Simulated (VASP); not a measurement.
**From VASP inputs to the unnamed code: ScBi (zincblende)**

INCAR

```
LASPH = .TRUE.
NELM = 120
NSW = 40
LCHARG = .FALSE.
ENCUT = 600
SIGMA = 0.02
PREC = Accurate
EDIFFG = -5E-3
GGA = PE
EDIFF = 1E-7
IBRION = 2
NBANDS = 20
LWAVE = .FALSE.
ISMEAR = -1
LREAL = .FALSE.
ISIF = 3
```

KPOINTS

```
KPOINTS created by Atomic Simulation Environment
0
Gamma
6 6 6
0 0 0
```

POSCAR

```
Sc Bi
 1.0000000000000000
     0.0000000000000000    3.6033585001000001    3.6033585001000001
     3.6033585001000001    0.0000000000000000    3.6033585001000001
     3.6033585001000001    3.6033585001000001    0.0000000000000000
 Sc  Bi
   1   1
Cartesian
  0.0000000000000000  0.0000000000000000  0.0000000000000000
  1.8016792500500001  1.8016792500500001  1.8016792500500001
```

VASP ran with the recommended PBE PAW datasets (26 valence electrons in the cell).

**Question.** Translate these files to an unnamed-code input.

**Answer.** 

```yaml
crystal:
  lattice:
    - [0.0, 3.6033585001, 3.6033585001]
    - [3.6033585001, 0.0, 3.6033585001]
    - [3.6033585001, 3.6033585001, 0.0]
  atoms:
    - { symbol: Sc, position: [0.0, 0.0, 0.0] }
    - { symbol: Bi, position: [0.25, 0.25, 0.25] }
kpoints:
  mp_grid: { grid: [6, 6, 6] }
hamiltonian:
  xc: pbe
scf:
  occupations: { method: fermi_dirac, width: 0.02 }
relax:
  f_tol: 0.005
  cell: {}
```

Other inputs would serve too.

```csv
,VASP,unnamed code
relaxed cell vector lengths,"4.766, 4.766, 4.766 Å","4.766, 4.766, 4.766 Å"
relaxed cell volume,76.56 Å³,76.54 Å³
```

The two codes use different PAW datasets and cutoffs. VASP's cell holds 26 valence electrons and the unnamed code's 26.

Run time: the PBE relaxation behind this (2 atoms in its input) took 15 s of wall time on one MPI rank of Intel Xeon 6975P-C. The command was `mpirun -np 1 vasp_std`. The host was shared with other jobs, which can slow a run.
